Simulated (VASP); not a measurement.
# Cd2C (I4_1/acd) in VASP: single point with PBEsol

Aim: the single point of Cd2C with PBEsol.

Everything below comes from runs of VASP 6.6.1. Logs are shortened: lines on timing, memory, paths and dates and some standing lists are left out, and cuts for length are marked.

### 1 The cell of the first run

Symmetry: I4_1/acd, No. 142, tetragonal system. The conventional cell has a = 5.777 Å, b = 5.777 Å, c = 11.554 Å, α = 90.00°, β = 90.00°, γ = 90.00°. Within 3.2 Å of C (site symmetry -4) lie 8 Cd at 2.46 to 2.55 Å. Within 3.2 Å of Cd (site symmetry 2) lie 4 C at 2.46 to 2.55 Å and 6 Cd at 2.89 Å.

### 2 Single point, PBEsol

The input, INCAR:

```
PREC = Accurate ; ENCUT = 520
EDIFF = 1E-7 ; ISMEAR = 1
SIGMA = 0.15 ; LREAL = F
LASPH = T ; NELM = 100
ALGO = Normal ; ISIF = 2
LWAVE = F ; LCHARG = T
GGA = PS ; LELF = T
LVHAR = T ; NBANDS = 68
```

The input, KPOINTS:

```
regular mesh
0
Gamma
  6 6 6
```

The input, POSCAR:

```
Cd2C
1.0
    0.0000000000      0.0000000000     -5.7768115484
    5.7768115484      0.0000000000      0.0000000000
    2.8884057742     -5.7768115484     -2.8884057742
C Cd
4 8
Direct
    0.5000000000      0.5000000000      0.0000000000
    0.0000000000      0.0000000000      0.0000000000
    0.2500000000      0.7500000000      0.5000000000
    0.7500000000      0.2500000000      0.5000000000
    0.6250000000      0.6388484698      0.2500000000
    0.1250000000      0.1111515302      0.2500000000
    0.3611515302      0.8750000000      0.7500000000
    0.8888484698      0.3750000000      0.7500000000
    0.3888484698      0.3750000000      0.7500000000
    0.8611515302      0.8750000000      0.7500000000
    0.1250000000      0.6111515302      0.2500000000
    0.6250000000      0.1388484698      0.2500000000
```

Potentials or basis: VASP PAW PBE potentials, release 64 (C, Cd).

Started as:

```sh
cat potpaw_PBE.64/C/POTCAR potpaw_PBE.64/Cd/POTCAR > POTCAR
mpirun -np 1 vasp_std > vasp.out
```

OUTCAR:

```text
PREC = Accurate
   ENCUT = 520
   EDIFF = 1E-7
   ISMEAR = 1
   LREAL = F
   LASPH = T
   NELM = 100
   ISIF = 2
   GGA = PS

 ion  position               nearest neighbor table
   1  0.500  0.500  0.000-   9 2.46  10 2.46  11 2.46  12 2.46   6 2.55   7 2.55   8 2.55   5 2.55

   2  0.000  0.000  0.000-   5 2.46   6 2.46   7 2.46   8 2.46  12 2.55  10 2.55  11 2.55   9 2.55

   3  0.250  0.750  0.500-   5 2.46   6 2.46   7 2.46   8 2.46  12 2.55  10 2.55  11 2.55   9 2.55

   4  0.750  0.250  0.500-   9 2.46  10 2.46  11 2.46  12 2.46   6 2.55   7 2.55   8 2.55   5 2.55

   5  0.625  0.639  0.250-   2 2.46   3 2.46   1 2.55   4 2.55  12 2.89  12 2.89  10 2.89   9 2.89
                            11 2.89  11 2.89
   6  0.125  0.111  0.250-   2 2.46   3 2.46   1 2.55   4 2.55  11 2.89  11 2.89   9 2.89  10 2.89
                            12 2.89  12 2.89
   7  0.361  0.875  0.750-   2 2.46   3 2.46   1 2.55   4 2.55  10 2.89  10 2.89  12 2.89  11 2.89
                             9 2.89   9 2.89
   8  0.889  0.375  0.750-   2 2.46   3 2.46   1 2.55   4 2.55   9 2.89   9 2.89  11 2.89  12 2.89
                            10 2.89  10 2.89
   9  0.389  0.375  0.750-   1 2.46   4 2.46   3 2.55   2 2.55   8 2.89   8 2.89   5 2.89   6 2.89
                             7 2.89   7 2.89
  10  0.861  0.875  0.750-   1 2.46   4 2.46   3 2.55   2 2.55   7 2.89   7 2.89   6 2.89   5 2.89
                             8 2.89   8 2.89
  11  0.125  0.611  0.250-   1 2.46   4 2.46   3 2.55   2 2.55   6 2.89   6 2.89   7 2.89   8 2.89
                             5 2.89   5 2.89
  12  0.625  0.139  0.250-   1 2.46   4 2.46   3 2.55   2 2.55   5 2.89   5 2.89   8 2.89   7 2.89
                             6 2.89   6 2.89

  LATTYP: Found a body centered tetragonal cell.
 ALAT       =     5.7768115484
 C/A-ratio  =     2.0000000000

  Lattice vectors:

 A1 = (  -2.8884057742,   5.7768115484,  -2.8884057742)
 A2 = (   2.8884057742,   5.7768115484,   2.8884057742)
 A3 = (   2.8884057742,  -5.7768115484,  -2.8884057742)

Analysis of symmetry for initial positions (statically):
=====================================================================
 Subroutine PRICEL returns:
 Original cell was already a primitive cell.

 Routine SETGRP: Setting up the symmetry group for a
 body centered tetragonal supercell.

 Subroutine GETGRP returns: Found 16 space group operations
 (whereof  4 operations were pure point group operations)
 out of a pool of 16 trial point group operations.

The static configuration has the point symmetry S_4 .
 The point group associated with its full space group is D_4h.

Analysis of symmetry for dynamics (positions and initial velocities):
=====================================================================
 Subroutine PRICEL returns:
 Original cell was already a primitive cell.

 Routine SETGRP: Setting up the symmetry group for a
 body centered tetragonal supercell.

 Subroutine GETGRP returns: Found 16 space group operations
 (whereof  4 operations were pure point group operations)
 out of a pool of 16 trial point group operations.

The dynamic configuration has the point symmetry S_4 .
 The point group associated with its full space group is D_4h.

 Subroutine INISYM returns: Found 16 space group operations
 (whereof  4 operations are pure point group operations),
 and found     1 'primitive' translations

----------------------------------------------------------------------------------------

                                     Primitive cell

  volume of cell :     192.7812

  direct lattice vectors                    reciprocal lattice vectors
     0.000000000  0.000000000 -5.776811548     0.000000000  0.086552936 -0.173105872
     5.776811548  0.000000000  0.000000000     0.173105872  0.086552936  0.000000000
     2.888405774 -5.776811548 -2.888405774     0.000000000 -0.173105872  0.000000000

  length of vectors
     5.776811548  5.776811548  7.075120317     0.193538248  0.193538248  0.173105872

  position of ions in fractional coordinates (direct lattice)
     0.500000000  0.500000000  0.000000000
     0.000000000  0.000000000  0.000000000
     0.250000000  0.750000000  0.500000000
     0.750000000  0.250000000  0.500000000
     0.625000000  0.638848470  0.250000000
     0.125000000  0.111151530  0.250000000
     0.361151530  0.875000000  0.750000000
     0.888848470  0.375000000  0.750000000
     0.388848470  0.375000000  0.750000000
     0.861151530  0.875000000  0.750000000
     0.125000000  0.611151530  0.250000000
     0.625000000  0.138848470  0.250000000

  ion indices of the primitive-cell ions
   primitive index   ion index
                 1           1
                 2           2
                 3           3
                 4           4
                 5           5
                 6           6
                 7           7
                 8           8
                 9           9
                10          10
                11          11
                12          12

----------------------------------------------------------------------------------------

 KPOINTS: regular mesh

Automatic generation of k-mesh.
 Grid dimensions read from file:
 generate k-points for:    6    6    6

 Generating k-lattice:

  Cartesian coordinates                     Fractional coordinates (reciprocal lattice)
     0.000000000  0.014425489 -0.028850979     0.166666667  0.000000000  0.000000000
     0.028850979  0.014425489  0.000000000     0.000000000  0.166666667  0.000000000
     0.000000000 -0.028850979  0.000000000     0.000000000  0.000000000  0.166666667

  Length of vectors
     0.032256375  0.032256375  0.028850979

  Shift w.r.t. Gamma in fractional coordinates (k-lattice)
     0.000000000  0.000000000  0.000000000

 Subroutine IBZKPT returns following result:
 ===========================================

 Found     30 irreducible k-points:

 Following reciprocal coordinates:
            Coordinates               Weight
  0.000000  0.000000  0.000000      1.000000
  0.166667  0.000000  0.000000      8.000000
  0.333333  0.000000  0.000000      8.000000
  0.500000  0.000000  0.000000      4.000000
  0.166667  0.166667  0.000000      8.000000
  0.333333  0.166667  0.000000     16.000000
[... 16 lines left out ...]
 -0.333333 -0.333333  0.166667      4.000000
 -0.166667 -0.333333  0.166667     16.000000
 [... further k-points ...]
   k-points           NKPTS =     30   k-points in BZ     NKDIM =     30   number of bands    NBANDS=     68
   number of dos      NEDOS =    301   number of ions     NIONS =     12
   total plane-waves  NPLWV = 124416
   dimension x,y,z NGX =    48 NGY =   48 NGZ =   54
   dimension x,y,z NGXF=    96 NGYF=   96 NGZF=  108
   ions per type =               4   8
   NGX,Y,Z   is equivalent  to a cutoff of  13.81, 13.81, 12.69 a.u.
   NGXF,Y,Z  is equivalent  to a cutoff of  27.63, 27.63, 25.38 a.u.
 SYSTEM =  unknown system
   PREC   = accura    normal or accurate (medium, high low for compatibility)
   ISTART =      0    job   : 0-new  1-cont  2-samecut
   ICHARG =      2    charge: 1-file 2-atom 10-const
   ISPIN  =      1    spin polarized calculation?
   LNONCOLLINEAR =      F non collinear calculations
   LSORBIT =      F    spin-orbit coupling
   LASPH  =      T    aspherical Exc in radial PAW
   ENCUT  =  520.0 eV  38.22 Ry    6.18 a.u.  10.74 10.74 13.16*2*pi/ulx,y,z
   NELM   =    100;   NELMIN=  2; NELMDL= -5     # of ELM steps
   EDIFF  = 0.1E-06   stopping-criterion for ELM
   LREAL  =      F    real-space projection
   EDIFFG = 0.1E-05   stopping-criterion for IOM
   NSW    =      0    number of steps for IOM
   IBRION =     -1    ionic relax: 0-MD 1-quasi-New 2-CG
   NFREE  =      0    steps in history (QN), initial steepest desc. (CG)
   ISIF   =      2    stress and relaxation
   ISYM   =      2    0-nonsym 1-usesym 2-fastsym
   POTIM  = 0.5000    time-step for ionic-motion
   TEBEG  =    0.0;   TEEND  =   0.0 temperature during run
   PSTRESS=    0.0 pullay stress
   NELECT =     112.0000    total number of electrons
   NUPDOWN=      -1.0000    fix difference up-down
   EMIN   =  10.00;   EMAX   =-10.00  energy-range for DOS
   EFERMI =   0.00;   METHOD = LEGACY
   ISMEAR =     1;   SIGMA  =   0.15  broadening in eV -4-tet -1-fermi 0-gaus
   EFERMI_NEDOS =   21; number of points for ismear=-14 and -15
   IALGO  =     38    algorithm
   IMIX   =      4    mixing-type and parameters
     AMIX     =   0.40;   BMIX     =  1.00
     AMIX_MAG =   1.60;   BMIX_MAG =  1.00
  volume/ion in A,a.u.               =      16.07       108.41
  Fermi-wavevector in a.u.,A,eV,Ry     =   1.366027  2.581417 25.388879  1.866030
  Thomas-Fermi vector in A             =   2.492204
   LORBIT       =      0    0 simple, 1 ext, 2 COOP (PROOUT), +10 PAW based schemes
   GGA     = PS    functional components
   LHFCALC =     F    Hartree Fock is set to
   AEXX    =    0.0000 exact exchange contribution
   IVDW    =     0    specifies the selected vdW correction
   LEPSILON=     F    determine dielectric tensor
   LRPA    =     F    only Hartree local field effects (RPA)
 non-spin polarized calculation
 Methfessel and Paxton  Order N= 1 SIGMA  =   0.15
  energy-cutoff  :      520.00
  volume of cell :      192.78
 maximum number of plane-waves:      5224
 NGX is ok and might be reduce to    48
   NGX = 21   NGY = 21   NGZ = 27

 number of electron     111.9999992 magnetization

 Free energy of the ion-electron system (eV)
  ---------------------------------------------------
  ext. energy  EPLUGINS =         0.00000000
  ---------------------------------------------------
  free energy    TOTEN  =       -34.78242482 eV

  energy without entropy =      -34.78130538  energy(sigma->0) =      -34.78205167

 E-fermi :   3.5012     XC(G=0): -11.5728

 val. band max:        3.4512465938   @ k =   0.0000   0.0000   0.1667
 cond. band min:       3.5116176386   @ k =   0.1667   0.0000   0.0000
 fundamental gap:      0.0603710448
 Fermi energy:         3.5011539753

 k-point     1 :       0.0000    0.0000    0.0000
  band No.  band energies     occupation
      1      -8.5918      2.00000
      2      -7.8236      2.00000
      3      -7.7562      2.00000
      4      -7.7443      2.00000
      5      -6.3648      2.00000
      6      -6.3562      2.00000
[... 1693 lines left out ...]
     67       7.8691      0.00000
     68       8.1783      0.00000

 [... further k-points ...]
[... 5 lines left out ...]
  --------------------------------------------------------------------------------------
  -------------------------------------------------------------------------------------
  Total        1.2396935      1.1853657      1.2396935      0.0000000      0.0000000      0.0000000
  in kB       10.3029194      9.8514085     10.3029194      0.0000000      0.0000000      0.0000000
  external PRESSURE =      10.1524158 kB  Pullay stress =       0.0000000 kB

 VOLUME and BASIS-vectors are now :
 -----------------------------------------------------------------------------
  energy-cutoff  :      520.00
  volume of cell :      192.78
      direct lattice vectors                 reciprocal lattice vectors
     0.000000000  0.000000000 -5.776811548     0.000000000  0.086552936 -0.173105872
     5.776811548  0.000000000  0.000000000     0.173105872  0.086552936  0.000000000
     2.888405774 -5.776811548 -2.888405774     0.000000000 -0.173105872  0.000000000

 POSITION                                       TOTAL-FORCE (eV/Angst)
 -----------------------------------------------------------------------------------
      2.88841      0.00000     -2.88841        -0.000000     -0.000000      0.000000
      0.00000      0.00000      0.00000        -0.000000     -0.000000      0.000000
      5.77681     -2.88841     -2.88841        -0.000000     -0.000000      0.000000
      2.88841     -2.88841     -5.77681        -0.000000      0.000000      0.000000
      4.41261     -1.44420     -4.33261         0.019444     -0.000000      0.000000
      1.36420     -1.44420     -1.44420        -0.019444     -0.000000      0.000000
      7.22101     -4.33261     -4.25261        -0.000000     -0.000000      0.019444
      4.33261     -4.33261     -7.30101        -0.000000      0.000000     -0.019444
      4.33261     -4.33261     -4.41261        -0.000000     -0.000000     -0.019444
      7.22101     -4.33261     -7.14101        -0.000000      0.000000      0.019444
      4.25261     -1.44420     -1.44420        -0.019444     -0.000000      0.000000
      1.52420     -1.44420     -4.33261         0.019444     -0.000000      0.000000
 -----------------------------------------------------------------------------------
    total drift:                                0.000000     -0.000000     -0.000000

  FREE ENERGIE OF THE ION-ELECTRON SYSTEM (eV)
  ---------------------------------------------------
  free  energy   TOTEN  =       -34.7824248188 eV

  energy  without entropy=      -34.7813053771  energy(sigma->0) =      -34.78205167
```

Run time: 13 min. Hardware: 1 thread of AMD EPYC 7R43 (Zen 3), shared host; peak memory 0.48 GiB.

Results:

* Free energy: -34.7824 eV
* Pressure: 1.0 GPa
* Largest force: 0.019 eV/Å
* Band gap on the k mesh: zero (bands 56 and 57 overlap by 0.42 eV)

Forces on the atoms (eV/Å):
```
C    0.000  0.000  0.000
C    0.000  0.000  0.000
C    0.000  0.000  0.000
C    0.000  0.000  0.000
Cd   0.019  0.000  0.000
Cd  -0.019  0.000  0.000
Cd   0.000  0.000  0.019
Cd   0.000  0.000 -0.019
Cd   0.000  0.000 -0.019
Cd   0.000  0.000  0.019
Cd  -0.019  0.000  0.000
Cd   0.019  0.000  0.000
```

Caveat: the PAW data sets were made with another functional, which shifts forces and pressure a little.

The gap in the log of VASP goes by the Fermi energy; the results here count the filled bands.